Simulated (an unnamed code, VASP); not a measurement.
# WS2 in two plane-wave programs, part 2 of 2

Aim: how closely do two programs agree when they are given the same cell, functional and k mesh? The cell is generated by rule, not measured, and may not be a known phase. Of the first pair: The structure shown is the start of the unnamed-code relaxation below; VASP solves that cell, so the two are compared at the walk's first step.

VASP 6.6.1 and the unnamed code.

So far. Step 4 (Differences): The forces differ by 34 meV/Å r.m.s., which is 15.3 % of the r.m.s. force of 0.222 eV/Å (both taken over all components).

## (6) the unnamed code: relaxation, PBE with D3(BJ)

This run makes the geometry at which the two programs are then compared. The cell compared in this pair holds 162.40 Å³, against 167.67 Å³ for the pair before.

The structure compared here is the end of the unnamed-code relaxation.

This is the run of step 2 again, met here at its other cell.

## (7) VASP: single point, PBE with D3(BJ), cell relaxed in part, pair 2

The same cell, functional and mesh now go to VASP, with its own data sets.

INCAR reads:

```
SYSTEM = WS2
PREC = Accurate
ENCUT = 600
EDIFF = 1E-06
NELM = 120
ISMEAR = 0
SIGMA = 0.01
LREAL = .FALSE.
ALGO = Normal
GGA = PE
IVDW = 12
NBANDS = 36
LASPH = .TRUE.
LORBIT = 11
LWAVE = .FALSE.
LCHARG = .FALSE.
ISIF = 2
GGA_COMPAT = .FALSE.
EFERMI = MIDGAP
KPAR = 2
```

POSCAR reads:

```
WS2
1.0
    3.2350000000      0.0000000000      0.0000000000
   -1.6175000000      2.8015921812      0.0000000000
    0.0000000000      0.0000000000     17.9190619359
S W
6 3
Direct
    0.3333333333      0.6666666667      0.9986268906
    0.3333333333      0.6666666667      0.1711244934
    0.0000000000      0.0000000000      0.3319602239
    0.0000000000      0.0000000000      0.5044578268
    0.6666666667      0.3333333333      0.6652935572
    0.6666666667      0.3333333333      0.8377911601
    0.0000000000      0.0000000000      0.0848432106
    0.6666666667      0.3333333333      0.4181765439
    0.3333333333      0.6666666667      0.7515098773
```

KPOINTS reads:

```
Automatic mesh
0
Gamma
8 8 2
0 0 0
```

Potentials, in the order of the species: S and W (PBE family, release 64).

Command:

```console
$ mpirun -np 2 vasp_std
```

The log of the run:

```text
[... set-up lines as in an earlier step ...]
 entering main loop
       N       E                     dE             d eps       ncg     rms          rms(c)
DAV:   1     0.310569048634E+03    0.31057E+03   -0.26344E+04  1440   0.150E+03
DAV:   2    -0.463764903693E+02   -0.35695E+03   -0.34330E+03  1912   0.305E+02
DAV:   3    -0.745937138867E+02   -0.28217E+02   -0.27896E+02  1888   0.796E+01
DAV:   4    -0.753983728085E+02   -0.80466E+00   -0.80059E+00  1984   0.141E+01
[...]
DAV:  12    -0.708838335379E+02    0.42923E-04   -0.83918E-04  2032   0.158E-01    0.675E-02
DAV:  13    -0.708838455926E+02   -0.12055E-04   -0.10272E-04  2116   0.444E-02    0.169E-02
DAV:  14    -0.708838450376E+02    0.55505E-06   -0.59004E-06  1840   0.123E-02
   1 F= -.74665184E+02 E0= -.74665184E+02  d E =0.000000E+00
```

Parts of OUTCAR (step 7):

```text
 Edisp (eV)   -3.78134

  Total      -7.59435    -7.59435    -0.66738     0.00000     0.00000    -0.00000
  in kB     -74.92152   -74.92152    -6.58401     0.00000     0.00000    -0.00000
  external pressure =      -52.14 kB  Pullay stress =        0.00 kB

 POSITION                                       TOTAL-FORCE (eV/Angst)
 -----------------------------------------------------------------------------------
     -0.00000      1.86773     17.89446         0.000000     -0.000000      0.062977
     -0.00000      1.86773      3.06639        -0.000000      0.000000     -0.063088
      0.00000      0.00000      5.94842         0.000000     -0.000000      0.062977
      0.00000      0.00000      9.03941        -0.000000      0.000000     -0.063088
      1.61750      0.93386     11.92144         0.000000     -0.000000      0.062977
      1.61750      0.93386     15.01243        -0.000000      0.000000     -0.063088
      0.00000      0.00000      1.52031        -0.000000     -0.000000      0.000111
      1.61750      0.93386      7.49333        -0.000000     -0.000000      0.000111
     -0.00000      1.86773     13.46635        -0.000000     -0.000000      0.000111
 -----------------------------------------------------------------------------------
    total drift:                               -0.000000     -0.000000     -0.000315

  FREE ENERGIE OF THE ION-ELECTRON SYSTEM (eV)
  ---------------------------------------------------
  free  energy   TOTEN  =       -74.6651837671 eV

  energy  without entropy=      -74.6651837671  energy(sigma->0) =      -74.66518377

[... 1 part as in an earlier step ...]

[... 2 further parts left out ...]
[key lines of the parts left out:]
E-fermi :   6.9264
```

The run ends at a pressure of -5.21 GPa, with forces up to 0.063 eV/Å.

## (8) Comparison

What differs besides the data sets and the points named for the pairs above, as far as they apply: the data sets hold 78 valence electrons in the unnamed code (on its default PAW (the set named soft_2) files) and 54 in VASP; the cutoff is 420 eV in the unnamed code and 600 eV in VASP; the unnamed code's pressure holds a Pulay correction, VASP's none. Total energies have different zeros and are not compared.

Both answers:

| quantity | unnamed code | VASP | difference |
| --- | --- | --- | --- |
| pressure (GPa) | -4.53 | -5.21 | +0.68 |
| gap on the k mesh (eV) | 0.926 | 0.946 | -0.020 |

Forces (eV/Å; atoms numbered as in POSCAR):

| atom | unnamed code x, y, z | VASP x, y, z |
| --- | --- | --- |
| S1 | 0.000, 0.000, -0.004 | 0.000, 0.000, 0.063 |
| S2 | 0.000, 0.000, 0.004 | 0.000, 0.000, -0.063 |
| S3 | 0.000, 0.000, -0.004 | 0.000, 0.000, 0.063 |
| S4 | 0.000, 0.000, 0.004 | 0.000, 0.000, -0.063 |
| S5 | 0.000, 0.000, -0.004 | 0.000, 0.000, 0.063 |
| S6 | 0.000, 0.000, 0.004 | 0.000, 0.000, -0.063 |
| W7 | 0.000, 0.000, 0.000 | 0.000, 0.000, 0.000 |
| W8 | 0.000, 0.000, 0.000 | 0.000, 0.000, 0.000 |
| W9 | 0.000, 0.000, 0.000 | 0.000, 0.000, 0.000 |

The forces differ by 31 meV/Å r.m.s., where the r.m.s. force is 0.002 eV/Å in the unnamed code and 0.030 eV/Å in VASP: the atoms lie near their places of rest in the unnamed code, so a percentage would say little (all taken over all components). A gap on the mesh is an upper bound, since the band edges may lie between its points; neither run holds spin-orbit coupling, which can move the band edges of a compound of W.

## (9) Results

- r.m.s. force difference (single point, PBE with D3(BJ), start cell, pair 1): 15 % of the r.m.s. force
- r.m.s. force difference (single point, PBE with D3(BJ), cell relaxed in part, pair 2): 31 meV/Å
- difference in pressure (single point, PBE with D3(BJ), cell relaxed in part, pair 2): 0.68 GPa

What this shows: The r.m.s. force difference is 15 % of the r.m.s. force (single point, PBE with D3(BJ), start cell, pair 1), beyond the 3 % picked in this series as the mark of a large difference. The data sets hold unlike numbers of valence electrons (78 in the unnamed code and 54 in VASP), so part of the differences may come from the potentials. Single point, PBE with D3(BJ), start cell, pair 1, VASP with the data sets S and W_sv and a cutoff of 400 eV: r.m.s. force difference goes from 34 to 1.5 meV/Å. What causes the difference of the single point, PBE with D3(BJ), cell relaxed in part, pair 2 pair stays open here. How closely two codes agree says nothing of how well the functional describes the real material.

[Lines on the potential files, build, host, timing and source positions are cut from VASP's logs without a mark.]

[Logs are printed without paths, hosts, clocks, repeated set-up lines and the standing remarks that a program may print on its own settings, such as how far it seeks lower states.]

[Hosts, paths, dates, database ids (printed as entryN), source tags and the programs' standing remarks are cut or masked in the printed files.]

[VASP runs that did not converge can be left out without a line of their own.]
